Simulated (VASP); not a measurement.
OSZICAR of a VASP run on ZnF₂ (rutile):

**OSZICAR**
```
       N       E                     dE             d eps       ncg     rms          rms(c)
DAV:   1     0.618985204510E+03    0.61899E+03   -0.27797E+04  1496   0.230E+03
DAV:   2     0.531237054284E+02   -0.56586E+03   -0.54244E+03  1673   0.545E+02
DAV:   3    -0.113785599286E+02   -0.64502E+02   -0.64154E+02  1719   0.195E+02
DAV:   4    -0.127208437315E+02   -0.13423E+01   -0.13412E+01  1712   0.306E+01
DAV:   5    -0.127329867020E+02   -0.12143E-01   -0.12142E-01  1719   0.279E+00    0.153E+01
DAV:   6    -0.958786757286E+01    0.31451E+01   -0.97494E+00  2412   0.483E+01    0.903E+00
DAV:   7    -0.972284827693E+01   -0.13498E+00   -0.23767E+00  1509   0.113E+01    0.560E+00
DAV:   8    -0.974806668399E+01   -0.25218E-01   -0.72221E-01  2367   0.179E+01    0.191E+00
DAV:   9    -0.968253723583E+01    0.65529E-01   -0.24278E-01  2618   0.151E+01    0.234E-01
DAV:  10    -0.968759003576E+01   -0.50528E-02   -0.56915E-02  2046   0.247E+00    0.240E-01
DAV:  11    -0.968691520605E+01    0.67483E-03   -0.43780E-03  2315   0.142E+00    0.685E-02
DAV:  12    -0.968703539464E+01   -0.12019E-03   -0.13015E-03  1565   0.261E-01    0.319E-02
DAV:  13    -0.968701374349E+01    0.21651E-04   -0.72709E-05  2059   0.134E-01    0.625E-03
DAV:  14    -0.968701424305E+01   -0.49956E-06   -0.69353E-06  1922   0.104E-01    0.678E-03
DAV:  15    -0.968701363378E+01    0.60926E-06   -0.56729E-06  2357   0.463E-02    0.108E-03
DAV:  16    -0.968701364415E+01   -0.10365E-07   -0.44961E-07  1653   0.123E-02
   1 F= -.96870136E+01 E0= -.96870136E+01  d E =-.968701E+01
       N       E                     dE             d eps       ncg     rms          rms(c)
DAV:   1    -0.968917795120E+01   -0.21643E-02   -0.19399E-01  1488   0.341E+00    0.341E-01
DAV:   2    -0.968852067351E+01    0.65728E-03   -0.70295E-03  1796   0.839E-01    0.200E-01
DAV:   3    -0.968783436598E+01    0.68631E-03   -0.51292E-04  2227   0.328E-01    0.304E-02
DAV:   4    -0.968783945656E+01   -0.50906E-05   -0.17904E-04  1566   0.102E-01    0.119E-02
DAV:   5    -0.968783936335E+01    0.93203E-07   -0.91560E-06  1769   0.466E-02    0.395E-03
DAV:   6    -0.968783941013E+01   -0.46773E-07   -0.23467E-06  1713   0.253E-02    0.191E-03
DAV:   7    -0.968783942652E+01   -0.16393E-07   -0.13870E-07   974   0.659E-03
   2 F= -.96878394E+01 E0= -.96878394E+01  d E =-.825782E-03
       N       E                     dE             d eps       ncg     rms          rms(c)
DAV:   1    -0.969081867229E+01   -0.29793E-02   -0.36841E-01  1488   0.470E+00    0.470E-01
DAV:   2    -0.968957264915E+01    0.12460E-02   -0.13345E-02  1796   0.115E+00    0.275E-01
DAV:   3    -0.968826904011E+01    0.13036E-02   -0.97258E-04  2226   0.451E-01    0.415E-02
DAV:   4    -0.968827920853E+01   -0.10168E-04   -0.34087E-04  1552   0.141E-01    0.163E-02
DAV:   5    -0.968827912347E+01    0.85050E-07   -0.17702E-05  1724   0.618E-02    0.547E-03
DAV:   6    -0.968827913440E+01   -0.10922E-07   -0.43738E-06  1733   0.331E-02    0.264E-03
DAV:   7    -0.968827917378E+01   -0.39380E-07   -0.25662E-07  1357   0.850E-03
   3 F= -.96882792E+01 E0= -.96882792E+01  d E =-.126553E-02
       N       E                     dE             d eps       ncg     rms          rms(c)
DAV:   1    -0.968835778731E+01   -0.78653E-04   -0.23364E-02  1488   0.118E+00    0.761E-02
DAV:   2    -0.968836673104E+01   -0.89437E-05   -0.71990E-04  1712   0.231E-01    0.454E-02
DAV:   3    -0.968833768791E+01    0.29043E-04   -0.15076E-05  2089   0.508E-02    0.129E-02
DAV:   4    -0.968833569019E+01    0.19977E-05   -0.57143E-06  1933   0.223E-02    0.240E-03
DAV:   5    -0.968833573169E+01   -0.41499E-07   -0.43916E-07  1515   0.899E-03
   4 F= -.96883357E+01 E0= -.96883357E+01  d E =-.565579E-04
```

Question: Which electronic solver shows in the log?

Answer: It is blocked Davidson (ALGO = Normal, or the opening steps of other solvers). The INCAR had ALGO = Normal.

Question: Can the final energy be trusted as converged?

Answer: Self-consistency was reached. It stopped with EDIFF = 1E-7, NELM = 100, NSW = 30 and EDIFFG = -0.01 after 4 ionic steps (optB88-vdW, plane waves, VASP's PBE PAW potentials (set 64)).

The compound is ZnF2 in the rutile structure. This cell is one point of a volume scan, at 0.97 of the reference volume. Symmetry was kept, so distortions that lower it aren't found.
